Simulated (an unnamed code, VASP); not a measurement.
**One calculation of HgBr2, two programs**

POSCAR

```
HgBr2
1.0
    1.9382703387      1.1190609018      6.3568403904
   -1.9382703387      1.1190609018      6.3568403904
    0.0000000000     -2.2381218036      6.3568403904
Hg Br
1 2
Direct
    0.0000036838      0.0000036838      0.0000036838
    0.4249875549      0.4249875549      0.4249875549
    0.2416754279      0.2416754279      0.2416754279
```

The input INCAR.step1:

```
SYSTEM = HgBr2
PREC     = Accurate       ! precision mode
ENCUT    = 520            ! plane-wave cutoff, eV
ISMEAR   = 0              ! smearing method
SIGMA    = 0.01           ! smearing width, eV
LREAL    = .FALSE.        ! projectors in reciprocal space
LASPH    = .TRUE.         ! aspherical terms in the spheres
NELM     = 100            ! most SCF steps
NBANDS   = 20             ! bands
GGA      = PE             ! functional
ALGO     = Normal         ! electronic algorithm
EDIFF    = 1E-4           ! SCF threshold, eV
LWAVE    = .TRUE.         ! write WAVECAR
LCHARG   = .FALSE.        ! write CHGCAR
```

The input INCAR.step2:

```
SYSTEM = HgBr2
PREC     = Accurate       ! precision mode
ENCUT    = 520            ! plane-wave cutoff, eV
EDIFF    = 1E-6           ! SCF threshold, eV
ISMEAR   = 0              ! smearing method
SIGMA    = 0.01           ! smearing width, eV
LREAL    = .FALSE.        ! projectors in reciprocal space
LASPH    = .TRUE.         ! aspherical terms in the spheres
NELM     = 100            ! most SCF steps
ALGO     = Normal         ! electronic algorithm
ISIF     = 2              ! what is computed and relaxed
LWAVE    = .FALSE.        ! write WAVECAR
LCHARG   = .TRUE.         ! write CHGCAR
METAGGA  = R2SCAN         ! meta-GGA
LMIXTAU  = .TRUE.       
LELF     = .TRUE.         ! ELF
LVHAR    = .TRUE.       
NBANDS   = 20             ! bands
ISTART   = 1
```

KPOINTS

```
regular mesh
0
G
  8 8 8
  0 0 0
```

Input for the unnamed code:

```yaml
crystal:
  lattice:
    - [1.9382703387, 1.1190609018, 6.3568403904]
    - [-1.9382703387, 1.1190609018, 6.3568403904]
    - [0.0, -2.2381218036, 6.3568403904]
  atoms:
    - { symbol: Hg, position: [3.6838e-06, 3.6838e-06, 3.6838e-06] }
    - { symbol: Br, position: [0.4249875549, 0.4249875549, 0.4249875549] }
    - { symbol: Br, position: [0.2416754279, 0.2416754279, 0.2416754279] }
kpoints:
  mp_grid: { grid: [8, 8, 8] }
  band_path:
    path:
      - [0.0, 0.0, 0.0]
      - [-0.5, -0.5, -0.5]
      - [-0.5, -0.1856357308, -0.8143642692]
      - [-0.1856357308, 0.1856357308, -0.5]
      - [0.0, 0.0, -0.5]
      - [0.0, 0.3428178654, -0.3428178654]
      - [-0.3428178654, 0.0, -0.6571821346]
      - [-0.5, 0.0, -0.5]
      - [0.0, 0.182292, -0.182292]
    npoints: 1
hamiltonian:
  xc: r2scan
scf:
  occupations: { method: fixed }
  n_extra_bands: 4
output:
  forces: true
  stress: true
  eigenvalues: true
```

Change from the starting cell: uniaxial_z strain -4.2%.

Alike in both runs: task single point; functional r2SCAN; k mesh 8 × 8 × 8; no spin polarisation.

|  | VASP | unnamed code |
| --- | --- | --- |
| version | VASP 6.6.1 | unnamed code |
| potentials or method | VASP PAW PBE potentials, release 64 (Hg, Br) | plane waves, PAW |
| plane-wave cutoff (eV) | 520 | 500 |
| occupations | gaussian, width 0.01 eV | fixed |
| valence electrons in the cell | 26 | 34 |

The unnamed code gave:

| Item | Value |
| --- | --- |
| gap on the k mesh at the Fermi level (eV) | 1.38 |
| pressure (GPa) | 2.0 |
| traceless stress, the component that is largest in VASP (GPa) | 0.71 |
| rms of the force components (eV/Å) | 0.003 |

Question: Which values does VASP return?

Answer: gap on the k mesh at the Fermi level (eV): 1.37; pressure (GPa): 2.2; traceless stress, the component that is largest in VASP (GPa): 0.71; rms of the force components (eV/Å): 0.018.

VASP's potentials were made for PBE, not for r2SCAN. Atom by atom the forces differ by 0.022 eV/Å (rms over components). VASP's potentials hold 26 valence electrons a cell and the unnamed code's 34, so a difference there can come from the potentials and not from the codes.

Spin-orbit coupling is off throughout.

Time and hardware:

- unnamed code: 8 s of wall time on 4 threads of an Intel Xeon Platinum 8488C (Sapphire Rapids), started by `dft run input.yaml --threads 4 --pin off --max-ram 3686MiB --backend cpu --events-out ev --progress --plain --runs-dir out`.

Each time is that of a single run on a host shared with other jobs, which can slow it. A run may also have computed things that aren't shown. The unnamed code was a development build.
